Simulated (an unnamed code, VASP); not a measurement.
# Te2Pd in two plane-wave programs, part 2 of 2

Aim: how closely do two programs agree when they are given the same cell, functional and k mesh? The cell is taken from a series of runs on this material, whose earlier steps may have relaxed, scaled, displaced or heated it; both programs get it as it stands.

VASP 6.6.1 and the unnamed code.

So far: Starting point; the unnamed code: zone-centre phonons, PBEsol.

### Step 3. VASP: zone-centre phonons, PBEsol

Level of this step: PBEsol; plane waves and PAW (Pd, Te) (VASP).

The same cell, functional and mesh now go to VASP, with its own data sets.

Lines of VASP's logs that name or quote its potential files are left out.

Input file INCAR:

```
SYSTEM = Te2Pd
PREC = Accurate
ENCUT = 500
EDIFF = 1E-08
NELM = 120
ISMEAR = 0
SIGMA = 0.01
LREAL = .FALSE.
ALGO = Normal
GGA = PS
NBANDS = 17
LASPH = .TRUE.
LORBIT = 11
LWAVE = .FALSE.
LCHARG = .FALSE.
ISIF = 2
IBRION = 8
GGA_COMPAT = .FALSE.
EFERMI = MIDGAP
NELMDL = -8
KPAR = 2
```

Input file POSCAR:

```
Te2Pd
1.0
    3.9643641270      0.0000000000      0.0000000000
   -1.9821820635      3.5705696455      0.0000000000
    0.0000000000      0.0000000000     30.4240000000
Pd Te
1 2
Direct
    0.0000000000      0.0000000000      0.3286878780
    0.3293522960      0.6587045919      0.3721283382
    0.6706477040      0.3412954081      0.2852474178
```

Input file KPOINTS:

```
Automatic mesh
0
Gamma
12 12 1
0 0 0
```

The projector-augmented-wave data sets are Pd and Te (PBE family, release 64).

Run with:

```bash
$ mpirun -np 2 vasp_std
```

Numbers of over 12 decimals in the logs are rounded to 6 here.

The program printed:

```text
[banner, memory and clock lines left out]
running    2 mpi-ranks, on    1 nodes
 distrk:  each k-point on    1 cores,    2 groups
 distr:  one band on    1 cores,    1 groups

 POSCAR found type information on POSCAR PdTe
 POSCAR found :  2 types and       3 ions
|                                                                             |
|               ----> ADVICE to this user running VASP <----                  |
|                                                                             |
|     You enforced a specific xc type in the INCAR file but a different       |
|     [... a line on the potential file left out ...]
|     I HOPE YOU KNOW WHAT YOU ARE DOING!                                     |
|                                                                             |

 LDA part: xc-table for (Slater+PW92), standard interpolation
 POSCAR, INCAR and KPOINTS ok, starting setup
 FFT: planning ... GRIDC
 FFT: planning ... GRID_SOFT
 FFT: planning ... GRID
 WAVECAR not read
 entering main loop
       N       E                     dE             d eps       ncg     rms          rms(c)
DAV:   1     0.158037652127E+03    0.15804E+03   -0.62631E+03  1462   0.849E+02
DAV:   2     0.147673375632E+01   -0.15656E+03   -0.14875E+03  2317   0.152E+02
DAV:   3    -0.137464358857E+02   -0.15223E+02   -0.15118E+02  1694   0.590E+01
DAV:   4    -0.140833407048E+02   -0.33690E+00   -0.33662E+00  2321   0.102E+01
DAV:   5    -0.140867878991E+02   -0.34472E-02   -0.34471E-02  2314   0.100E+00
DAV:   6    -0.140868636794E+02   -0.75780E-04   -0.75780E-04  2386   0.962E-02
DAV:   7    -0.140868659139E+02   -0.22345E-05   -0.22345E-05  2341   0.153E-02
DAV:   8    -0.140868659911E+02   -0.77137E-07   -0.77102E-07  2363   0.206E-03    0.106E+01
DAV:   9    -0.138575287193E+02    0.22934E+00   -0.32627E+00  1482   0.178E+01    0.700E+00
DAV:  10    -0.137189354346E+02    0.13859E+00   -0.16481E+00  1682   0.141E+01    0.333E+00
DAV:  11    -0.136197925816E+02    0.99143E-01   -0.24728E-01  1937   0.529E+00    0.723E-01
DAV:  12    -0.136160839385E+02    0.37086E-02   -0.34187E-02  1972   0.145E+00    0.261E-01
DAV:  13    -0.136160982814E+02   -0.14343E-04   -0.19680E-03  1947   0.307E-01    0.168E-01
DAV:  14    -0.136160937317E+02    0.45497E-05   -0.31318E-04  1920   0.129E-01    0.102E-01
[...]
DAV:  25    -0.136163692067E+02   -0.11114E-05   -0.15871E-08  1579   0.895E-04    0.459E-04
DAV:  26    -0.136163695816E+02   -0.37486E-06   -0.30910E-09  1594   0.299E-04    0.336E-04
DAV:  27    -0.136163701197E+02   -0.53811E-06   -0.93933E-09  1449   0.646E-04    0.102E-04
DAV:  28    -0.136163702223E+02   -0.10257E-06   -0.12959E-10  1606   0.149E-04    0.264E-04
DAV:  29    -0.136163703505E+02   -0.12824E-06   -0.55777E-10  1324   0.120E-04    0.110E-04
DAV:  30    -0.136163703799E+02   -0.29365E-07    0.50409E-10  1499   0.375E-05    0.248E-05
DAV:  31    -0.136163703918E+02   -0.11860E-07    0.53847E-10  1288   0.554E-05    0.128E-05
DAV:  32    -0.136163703955E+02   -0.37135E-08    0.58413E-10  1460   0.181E-05
   1 F= -.13616370E+02 E0= -.13616370E+02  d E =-.938964E-67
 Linear response reoptimize wavefunctions to high precision
DAV:   1    -0.136163703957E+02   -0.21305E-09    0.60759E-10  1478   0.584E-06
DAV:   2    -0.136163703957E+02   -0.63665E-11    0.60640E-10  1369   0.216E-06
 Linear response DOF=           6
 Linear response progress:
  Degree of freedom:   1/  6
       N       E                     dE             d eps       ncg     rms          rms(c)
RMM:   1    -0.256934522955E+00   -0.25693E+00   -0.25567E-01  2640   0.341E+00
RMM:   2    -0.253829926544E+00    0.31046E-02   -0.65539E-03  2252   0.510E-01    0.178E-01
RMM:   3    -0.253934697952E+00   -0.10477E-03   -0.25510E-04  2193   0.110E-01    0.108E-01
RMM:   4    -0.254507996393E+00   -0.57330E-03   -0.51689E-04  2284   0.129E-01    0.197E-02
RMM:   5    -0.254417440435E+00    0.90556E-04   -0.19010E-05  2302   0.293E-02    0.102E-02
RMM:   6    -0.254366404783E+00    0.51036E-04   -0.10376E-05  2375   0.177E-02    0.181E-03
RMM:   7    -0.254367647513E+00   -0.12427E-05   -0.85506E-07  2499   0.565E-03    0.142E-03
RMM:   8    -0.254362092285E+00    0.55552E-05   -0.55834E-08  2535   0.137E-03    0.102E-03
RMM:   9    -0.254350248255E+00    0.11844E-04   -0.80208E-08  2513   0.165E-03    0.206E-04
RMM:  10    -0.254351016884E+00   -0.76863E-06   -0.12680E-08  2573   0.398E-04    0.863E-05
RMM:  11    -0.254351836800E+00   -0.81992E-06   -0.54132E-09  2590   0.141E-04    0.114E-05
RMM:  12    -0.254351952702E+00   -0.11590E-06   -0.18680E-09  2637   0.419E-05    0.623E-06
RMM:  13    -0.254351970505E+00   -0.17803E-07    0.39566E-09  2606   0.146E-05    0.514E-06
RMM:  14    -0.254351927406E+00    0.43098E-07    0.38214E-09  2621   0.102E-05    0.125E-06
RMM:  15    -0.254351920724E+00    0.66824E-08    0.43869E-09  2541   0.697E-06    0.227E-07
 first order change of Fermi-energy   0.76458E-03
 force on displaced ion       1 direction 1 : -10.045   0.000   0.000
 Linear response progress:
  Degree of freedom:   2/  6
       N       E                     dE             d eps       ncg     rms          rms(c)
RMM:   1    -0.257067221901E+00   -0.25707E+00   -0.25378E-01  2663   0.341E+00
RMM:   2    -0.253975325010E+00    0.30919E-02   -0.65242E-03  2241   0.509E-01    0.178E-01
[...]
RMM:  14    -0.254476044088E+00   -0.40908E-08   -0.19776E-08  2658   0.174E-05    0.345E-06
 first order change of Fermi-energy   0.29542E-02
 force on displaced ion       1 direction 2 :  -0.000  -9.551   0.435
 Linear response progress:
  Degree of freedom:   3/  6
       N       E                     dE             d eps       ncg     rms          rms(c)
RMM:   1    -0.278050106690E+00   -0.27805E+00   -0.25681E-01  2743   0.342E+00
RMM:   2    -0.274989098347E+00    0.30610E-02   -0.68250E-03  2274   0.542E-01    0.182E-01
RMM:   3    -0.274996516427E+00   -0.74181E-05   -0.34510E-04  2331   0.135E-01    0.107E-01
RMM:   4    -0.275471749710E+00   -0.47523E-03   -0.70746E-04  2492   0.151E-01    0.271E-02
RMM:   5    -0.275436321863E+00    0.35428E-04   -0.34312E-05  2504   0.313E-02    0.156E-02
RMM:   6    -0.275376121465E+00    0.60200E-04   -0.14514E-05  2454   0.210E-02    0.518E-03
RMM:   7    -0.275359908124E+00    0.16213E-04   -0.85839E-07  2516   0.598E-03    0.149E-03
RMM:   8    -0.275340794718E+00    0.19113E-04   -0.15418E-07  2602   0.201E-03    0.479E-04
RMM:   9    -0.275341349094E+00   -0.55438E-06   -0.92786E-09  2646   0.478E-04    0.362E-04
RMM:  10    -0.275341897040E+00   -0.54795E-06   -0.10176E-08  2642   0.166E-04    0.214E-04
RMM:  11    -0.275342471045E+00   -0.57400E-06   -0.31536E-09  2642   0.237E-04    0.383E-05
RMM:  12    -0.275342494022E+00   -0.22977E-07    0.12832E-08  2702   0.778E-05    0.135E-05
RMM:  13    -0.275342552588E+00   -0.58566E-07    0.15877E-08  2692   0.588E-05    0.112E-05
RMM:  14    -0.275342536203E+00    0.16385E-07   -0.26704E-08  2643   0.400E-05    0.827E-06
RMM:  15    -0.275342490264E+00    0.45940E-07   -0.29126E-09  2731   0.274E-05    0.308E-06
RMM:  16    -0.275342499216E+00   -0.89527E-08    0.13803E-08  2548   0.142E-05    0.198E-06
 first order change of Fermi-energy   0.14280E-03
 force on displaced ion       1 direction 3 :  -0.000   0.434 -10.714
 Linear response progress:
  Degree of freedom:   4/  6
       N       E                     dE             d eps       ncg     rms          rms(c)
RMM:   1    -0.424821606219E-01   -0.42482E-01    0.35272E-02  6077   0.105E+00
RMM:   2    -0.420073486870E-01    0.47481E-03   -0.20701E-03  4124   0.238E-01    0.721E-02
RMM:   3    -0.419701723403E-01    0.37176E-04   -0.10086E-04  4114   0.591E-02    0.472E-02
RMM:   4    -0.419273673734E-01    0.42805E-04   -0.16745E-05  4329   0.245E-02    0.132E-02
RMM:   5    -0.419190343277E-01    0.83330E-05   -0.12786E-06  4454   0.718E-03    0.372E-03
RMM:   6    -0.419153007932E-01    0.37335E-05   -0.21168E-07  4516   0.253E-03    0.989E-04
RMM:   7    -0.419150220073E-01    0.27879E-06    0.31944E-09  4558   0.893E-04    0.610E-04
RMM:   8    -0.419148213981E-01    0.20061E-06   -0.12813E-08  4532   0.385E-04    0.229E-04
RMM:   9    -0.419147311864E-01    0.90212E-07    0.21705E-08  4537   0.171E-04    0.296E-05
RMM:  10    -0.419147183397E-01    0.12847E-07   -0.55439E-09  4667   0.536E-05    0.151E-05
RMM:  11    -0.419147181398E-01    0.19991E-09   -0.30983E-09  4511   0.318E-05    0.805E-06
 first order change of Fermi-energy  -0.53506E-03
 force on displaced ion       2 direction 1 :  -5.939  -0.001  -0.001
 Linear response progress:
  Degree of freedom:   5/  6
       N       E                     dE             d eps       ncg     rms          rms(c)
RMM:   1    -0.432813230978E-01   -0.43281E-01    0.36580E-02  3568   0.105E+00
RMM:   2    -0.427431456495E-01    0.53818E-03   -0.20437E-03  2426   0.242E-01    0.734E-02
RMM:   3    -0.427039585396E-01    0.39187E-04   -0.10639E-04  2394   0.613E-02    0.483E-02
RMM:   4    -0.426644448952E-01    0.39514E-04   -0.19994E-05  2519   0.270E-02    0.156E-02
RMM:   5    -0.426573013770E-01    0.71435E-05   -0.82333E-06  2561   0.184E-02    0.774E-03
RMM:   6    -0.426544797287E-01    0.28216E-05   -0.28012E-06  2610   0.992E-03    0.302E-03
RMM:   7    -0.426517434021E-01    0.27363E-05   -0.13187E-07  2612   0.185E-03    0.747E-04
RMM:   8    -0.426513903880E-01    0.35301E-06   -0.10478E-08  2660   0.490E-04    0.419E-04
RMM:   9    -0.426512785479E-01    0.11184E-06    0.29674E-08  2655   0.211E-04    0.242E-04
RMM:  10    -0.426511110535E-01    0.16749E-06    0.22026E-08  2614   0.169E-04    0.239E-05
RMM:  11    -0.426511154926E-01   -0.44390E-08    0.23437E-08  2695   0.425E-05    0.125E-05
 first order change of Fermi-energy  -0.36755E+00
 force on displaced ion       2 direction 2 :   0.000  -5.604   0.155
 Linear response progress:
  Degree of freedom:   6/  6
       N       E                     dE             d eps       ncg     rms          rms(c)
RMM:   1    -0.740327118382E-01   -0.74033E-01    0.33665E-02  3384   0.101E+00
RMM:   2    -0.733132635252E-01    0.71945E-03   -0.16327E-03  2414   0.225E-01    0.138E-01
RMM:   3    -0.732001277117E-01    0.11314E-03   -0.11485E-04  2506   0.619E-02    0.912E-02
RMM:   4    -0.731231899595E-01    0.76938E-04   -0.70260E-05  2610   0.449E-02    0.264E-02
RMM:   5    -0.731003116785E-01    0.22878E-04   -0.35692E-05  2595   0.368E-02    0.135E-02
RMM:   6    -0.731117762460E-01   -0.11465E-04   -0.65087E-06  2621   0.163E-02    0.740E-03
RMM:   7    -0.731178021592E-01   -0.60259E-05   -0.56596E-07  2628   0.369E-03    0.137E-03
RMM:   8    -0.731179257288E-01   -0.12357E-06   -0.91902E-08  2632   0.132E-03    0.866E-04
RMM:   9    -0.731180926736E-01   -0.16694E-06   -0.51973E-08  2633   0.109E-03    0.593E-04
RMM:  10    -0.731196399548E-01   -0.15473E-05   -0.27597E-08  2615   0.406E-04    0.303E-04
RMM:  11    -0.731215717585E-01   -0.19318E-05   -0.61109E-08  2581   0.310E-04    0.139E-04
RMM:  12    -0.731237408800E-01   -0.21691E-05   -0.10769E-09  2676   0.382E-04    0.174E-04
RMM:  13    -0.731240297122E-01   -0.28883E-06   -0.67799E-08  2736   0.189E-04    0.638E-05
RMM:  14    -0.731243587243E-01   -0.32901E-06   -0.25559E-07  2731   0.860E-05    0.297E-05
RMM:  15    -0.731244030130E-01   -0.44289E-07   -0.14404E-07  2789   0.923E-05    0.230E-05
RMM:  16    -0.731244075255E-01   -0.45125E-08   -0.22918E-07  2756   0.301E-05    0.236E-05
RMM:  17    -0.731244328810E-01   -0.25356E-07   -0.54314E-08  2803   0.345E-05    0.363E-06
RMM:  18    -0.731244468533E-01   -0.13972E-07   -0.73842E-08  2652   0.151E-05    0.760E-06
RMM:  19    -0.731244535064E-01   -0.66531E-08   -0.22920E-08  2500   0.116E-05    0.252E-06
 first order change of Fermi-energy   0.95697E-01
 force on displaced ion       2 direction 3 :  -0.000   0.151  -7.223
 Linear response finished
```

From OUTCAR (step 3):

```text
ion  position               nearest neighbor table
   1  0.000  0.000  0.329-   3 2.68   2 2.68   3 2.68   2 2.68   3 2.70   2 2.70
   2  0.329  0.659  0.372-   1 2.68   1 2.68   1 2.70   3 3.49   3 3.49   3 3.60
   3  0.671  0.341  0.285-   1 2.68   1 2.68   1 2.70   2 3.49   2 3.49   2 3.60

  LATTYP: Found a base centered orthorhombic cell.
 ALAT       =     3.9643641270
 B/A-ratio  =     1.8013328398
 C/A-ratio  =     7.6743707251

 Subroutine GETGRP returns: Found  4 space group operations
 (whereof  2 operations were pure point group operations)

The static configuration has the point symmetry C_1h.
 The point group associated with its full space group is C_2h.

 Found     43 irreducible k-points:

   k-points           NKPTS =     43   k-points in BZ     NKDIM =     43   number of bands    NBANDS=     17

   dimension x,y,z NGX =    30 NGY =   30 NGZ =  224
   dimension x,y,z NGXF=    60 NGYF=   60 NGZF=  448

   ENCUT  =  500.0 eV  36.75 Ry    6.06 a.u.   7.23  7.45 55.47*2*pi/ulx,y,z

   NELECT =      22.0000    total number of electrons

 k-points in reciprocal lattice and weights: Automatic mesh
   0.00000000  0.00000000  0.00000000       0.007
   0.08333333  0.00000000  0.00000000       0.028
   0.16666667  0.00000000  0.00000000       0.028
   0.25000000 -0.00000000  0.00000000       0.028
   0.33333333  0.00000000  0.00000000       0.028
   0.41666667  0.00000000  0.00000000       0.028
   0.50000000 -0.00000000  0.00000000       0.014
   0.00000000  0.08333333  0.00000000       0.014
   0.08333333  0.08333333  0.00000000       0.028
[...]
0.16666667  0.41666667  0.00000000       0.014
   0.00000000  0.50000000  0.00000000       0.007

 average (electrostatic) potential at core
       1 -83.8961       2 -96.9944       3 -96.9944

  Total       -0.5332659     -1.7676491     -0.0088232      0.0000000      0.0010381      0.0000000
  in kB       -1.9839333     -6.5762648     -0.0328253      0.0000000      0.0038620      0.0000000
  external PRESSURE =      -2.8643411 kB  Pullay stress =       0.0000000 kB

  energy-cutoff  :      500.00
  volume of cell :      430.65
      direct lattice vectors                 reciprocal lattice vectors
     3.964364127  0.000000000  0.000000000     0.252247263  0.140033678  0.000000000
    -1.982182064  3.570569646  0.000000000     0.000000000  0.280067356  0.000000000
     0.000000000  0.000000000 30.424000000     0.000000000  0.000000000  0.032868788

 POSITION                                       TOTAL-FORCE (eV/Angst)
 -----------------------------------------------------------------------------------
      0.00000      0.00000     10.00000         0.000000      0.000000      0.000000
      0.00000      2.35195     11.32163         0.000000      0.000720     -0.000631
      1.98218      1.21862      8.67837         0.000000     -0.000720      0.000631
 -----------------------------------------------------------------------------------
    total drift:                               -0.000000     -0.000003     -0.000077

 Eigenvectors and eigenvalues of the dynamical matrix
 ----------------------------------------------------

   1 f  =    5.944908 THz    37.352960 2PiTHz  198.300793 cm-1    24.586154 meV
             X         Y         Z           dx          dy          dz
      0.000000  0.000000 10.000000    -0.000000    0.265562   -0.796912
      0.000000  2.351951 11.321633     0.000000   -0.121430    0.363949
      1.982182  1.218619  8.678367     0.000000   -0.121430    0.363949

   2 f  =    5.716734 THz    35.919301 2PiTHz  190.689729 cm-1    23.642502 meV
             X         Y         Z           dx          dy          dz
      0.000000  0.000000 10.000000     0.840178    0.000000    0.000000
      0.000000  2.351951 11.321633    -0.383471   -0.000000   -0.000000
      1.982182  1.218619  8.678367    -0.383471   -0.000000   -0.000000

   3 f  =    5.534566 THz    34.774701 2PiTHz  184.613234 cm-1    22.889113 meV
             X         Y         Z           dx          dy          dz
      0.000000  0.000000 10.000000    -0.000000    0.796697    0.265593
      0.000000  2.351951 11.321633     0.000000   -0.364184   -0.121396
      1.982182  1.218619  8.678367     0.000000   -0.364184   -0.121396

   4 f  =    4.172397 THz    26.215943 2PiTHz  139.176182 cm-1    17.255640 meV
             X         Y         Z           dx          dy          dz
      0.000000  0.000000 10.000000    -0.000000    0.000000    0.000000
      0.000000  2.351951 11.321633     0.000000    0.023796   -0.706706
      1.982182  1.218619  8.678367    -0.000000   -0.023796    0.706706

   5 f  =    3.625020 THz    22.776674 2PiTHz  120.917661 cm-1    14.991872 meV
             X         Y         Z           dx          dy          dz
      0.000000  0.000000 10.000000    -0.000000   -0.000000   -0.000000
      0.000000  2.351951 11.321633     0.707107   -0.000000    0.000000
      1.982182  1.218619  8.678367    -0.707107    0.000000   -0.000000

   6 f  =    3.506362 THz    22.031125 2PiTHz  116.959659 cm-1    14.501143 meV
             X         Y         Z           dx          dy          dz
      0.000000  0.000000 10.000000    -0.000000   -0.000000   -0.000000
      0.000000  2.351951 11.321633    -0.000000   -0.706706   -0.023796
      1.982182  1.218619  8.678367     0.000000    0.706706    0.023796

   7 f/i=    0.000711 THz     0.004465 2PiTHz    0.023706 cm-1     0.002939 meV
             X         Y         Z           dx          dy          dz
      0.000000  0.000000 10.000000     0.000000   -0.106693    0.531986
      0.000000  2.351951 11.321633     0.000000   -0.116842    0.582367
      1.982182  1.218619  8.678367     0.000000   -0.116842    0.582367

   8 f/i=    0.001170 THz     0.007352 2PiTHz    0.039033 cm-1     0.004839 meV
             X         Y         Z           dx          dy          dz
      0.000000  0.000000 10.000000     0.542310    0.000000   -0.000000
      0.000000  2.351951 11.321633     0.594096    0.000000   -0.000000
      1.982182  1.218619  8.678367     0.594096    0.000000   -0.000000

   9 f/i=    0.002909 THz     0.018279 2PiTHz    0.097038 cm-1     0.012031 meV
             X         Y         Z           dx          dy          dz
      0.000000  0.000000 10.000000     0.000000   -0.532322   -0.106687
      0.000000  2.351951 11.321633     0.000000   -0.582214   -0.116845
      1.982182  1.218619  8.678367     0.000000   -0.582214   -0.116845

 ELASTIC MODULI CONTR FROM IONIC RELAXATION (kBar)
 Direction    XX          YY          ZZ          XY          YZ          ZX
 --------------------------------------------------------------------------------
 XX        -114.2203    -62.1956   -100.9950      0.0000     50.8788     -0.0000
 YY         -62.1956   -102.0881    -99.4628     -0.0000    -39.6179      0.0000
 ZZ        -100.9950    -99.4628   -118.2871     -0.0000      1.1047      0.0000
 XY           0.0000     -0.0000     -0.0000    -34.8152     -0.0000     53.4327
 YZ          50.8788    -39.6179      1.1047     -0.0000    -89.0995      0.0000
 ZX          -0.0000      0.0000      0.0000     53.4327      0.0000    -82.0058
 --------------------------------------------------------------------------------
```

### Step 4. Side by side

Known differences besides the potentials themselves: fixed occupations in the unnamed code, narrow Gaussian smearing in VASP; the unnamed code cuts the interaction across the vacuum, VASP repeats the sheet without a dipole correction; the data sets hold 50 valence electrons in the unnamed code (on its PAW soft_1 files) and 22 in VASP; the cutoff is 420 eV in the unnamed code and 500 eV in VASP; the unnamed code makes its cores anew for this functional, VASP keeps those of its PBE data sets. Total energies have different zeros and are not compared.

The two programs side by side:

```csv
quantity,unnamed code,VASP,difference
optical mode 1 (cm⁻¹),117.1,117.0,+0.13 %
optical mode 2 (cm⁻¹),121.0,120.9,+0.10 %
optical mode 3 (cm⁻¹),138.9,139.2,-0.18 %
optical mode 4 (cm⁻¹),184.8,184.6,+0.12 %
optical mode 5 (cm⁻¹),190.9,190.7,+0.13 %
optical mode 6 (cm⁻¹),198.4,198.3,+0.05 %
```

Modes are paired by rising frequency, not by their patterns, so a pair may set unlike modes beside each other; they are those without the splitting of longitudinal modes. Where the cell holds vacuum, a pressure given here is an average over it and none of the material.

### Step 5. Results

| Quantity | Value |
| --- | --- |
| r.m.s. difference of the optical zone-centre modes, each program's sorted by frequency (zone-centre phonons, PBEsol) | 0.19 cm⁻¹ |

What this shows: The r.m.s. difference of the optical zone-centre modes, each program's sorted by frequency is 0.19 cm⁻¹ (zone-centre phonons, PBEsol). The data sets hold unlike numbers of valence electrons (50 in the unnamed code and 22 in VASP), so part of the differences may come from the potentials. How closely two codes agree says nothing of how well the functional describes the real material.

[Lines on the potential files, build, host, timing and source positions are cut from VASP's logs without a mark.]

[Logs are printed without paths, hosts, clocks, repeated set-up lines and the standing remarks that a program may print on its own settings, such as how far it seeks lower states.]

[Hosts, paths, dates, database ids (printed as entryN), source tags and the programs' standing remarks are cut or masked in the printed files.]

[VASP runs that did not converge can be left out without a line of their own.]
